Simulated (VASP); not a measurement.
Here is the system:

```xyz
4
Lattice="1.8015 -3.1203 0.0000 1.8015 3.1203 0.0000 0.0000 0.0000 5.4366" Properties=species:S:1:pos:R:3 pbc="T T T"
Mn     1.8015    -3.1203     2.7183
Mn     1.8015    -3.1203     0.0000
As     1.8015     1.0401     1.3592
As     1.8015    -1.0401     4.0775
```
Starting moments (μB, in the order of the record's atoms Mn Mn As As): 2.8 2.8 -0.1 -0.1.

These are PBE GGA with D4 dispersion, VASP's PBE PAW potentials (set 64) (plane waves; VASP) values and carry that method's errors. Settings: 520 eV cut-off, Gaussian smearing of 0.050 eV, potentials Mn_pv As.

Problem. Give the spin-up energies of bands 11 to 24 at the high-symmetry points, in eV from the Fermi level.

Solution. 
```json
[
 {"band": "11", "Γ": "-4.38", "M": "-4.27", "K": "-5.32", "A": "-3.60", "L": "-3.65", "H": "-4.97"},
 {"band": "12", "Γ": "-3.48", "M": "-4.14", "K": "-3.97", "A": "-3.60", "L": "-3.65", "H": "-4.97"},
 {"band": "13", "Γ": "-2.86", "M": "-3.63", "K": "-3.97", "A": "-3.60", "L": "-3.52", "H": "-3.62"},
 {"band": "14", "Γ": "-2.86", "M": "-3.59", "K": "-2.80", "A": "-3.60", "L": "-3.52", "H": "-3.62"},
 {"band": "15", "Γ": "-2.55", "M": "-2.28", "K": "-2.50", "A": "-2.36", "L": "-2.34", "H": "-2.34"},
 {"band": "16", "Γ": "-2.55", "M": "-2.14", "K": "-1.99", "A": "-2.36", "L": "-2.34", "H": "-2.34"},
 {"band": "17", "Γ": "-1.44", "M": "-1.90", "K": "-1.99", "A": "-2.36", "L": "-2.00", "H": "-1.94"},
 {"band": "18", "Γ": "-1.44", "M": "-1.88", "K": "-1.67", "A": "-2.36", "L": "-2.00", "H": "-1.94"},
 {"band": "19", "Γ": "0.15", "M": "-1.80", "K": "-1.67", "A": "-0.61", "L": "-1.64", "H": "-1.16"},
 {"band": "20", "Γ": "0.71", "M": "-1.50", "K": "-1.34", "A": "-0.61", "L": "-1.64", "H": "-1.16"},
 {"band": "21", "Γ": "0.71", "M": "-1.27", "K": "-0.16", "A": "2.54", "L": "0.80", "H": "-1.11"},
 {"band": "22", "Γ": "1.92", "M": "0.10", "K": "-0.16", "A": "2.54", "L": "0.80", "H": "-1.11"},
 {"band": "23", "Γ": "3.49", "M": "1.70", "K": "0.83", "A": "2.54", "L": "1.97", "H": "3.40"},
 {"band": "24", "Γ": "3.49", "M": "3.88", "K": "0.83", "A": "2.54", "L": "1.97", "H": "3.40"}
]
```

Problem. Give the spin-down energies of bands 11 to 24 at the high-symmetry points, in eV from the Fermi level.

Solution. 
```json
[
 {"band": "11", "Γ": "-3.30", "M": "-3.55", "K": "-4.75", "A": "-2.35", "L": "-2.73", "H": "-4.70"},
 {"band": "12", "Γ": "-1.56", "M": "-3.49", "K": "-3.29", "A": "-2.35", "L": "-2.73", "H": "-4.70"},
 {"band": "13", "Γ": "-0.52", "M": "-3.13", "K": "-3.29", "A": "-2.35", "L": "-2.55", "H": "-2.46"},
 {"band": "14", "Γ": "-0.52", "M": "-2.23", "K": "-2.74", "A": "-2.35", "L": "-2.55", "H": "-2.46"},
 {"band": "15", "Γ": "-0.27", "M": "-1.77", "K": "-0.37", "A": "0.13", "L": "-0.33", "H": "0.22"},
 {"band": "16", "Γ": "-0.27", "M": "0.49", "K": "0.49", "A": "0.13", "L": "-0.33", "H": "0.22"},
 {"band": "17", "Γ": "0.69", "M": "0.57", "K": "0.49", "A": "0.13", "L": "0.76", "H": "0.34"},
 {"band": "18", "Γ": "0.69", "M": "0.61", "K": "0.90", "A": "0.13", "L": "0.76", "H": "0.34"},
 {"band": "19", "Γ": "1.17", "M": "0.62", "K": "0.90", "A": "0.79", "L": "0.91", "H": "1.08"},
 {"band": "20", "Γ": "1.17", "M": "1.28", "K": "0.93", "A": "0.79", "L": "0.91", "H": "1.08"},
 {"band": "21", "Γ": "1.79", "M": "1.31", "K": "1.75", "A": "3.48", "L": "2.15", "H": "1.42"},
 {"band": "22", "Γ": "2.68", "M": "2.12", "K": "1.75", "A": "3.48", "L": "2.15", "H": "1.42"},
 {"band": "23", "Γ": "4.06", "M": "3.56", "K": "2.55", "A": "3.48", "L": "3.35", "H": "4.41"},
 {"band": "24", "Γ": "4.72", "M": "4.90", "K": "2.55", "A": "3.48", "L": "3.35", "H": "4.41"}
]
```

It has no gap at this level: it comes out as a metal or semimetal.

The compound is MnAs in the NiAs type structure. It was relaxed first, which changed the volume by -11 %.
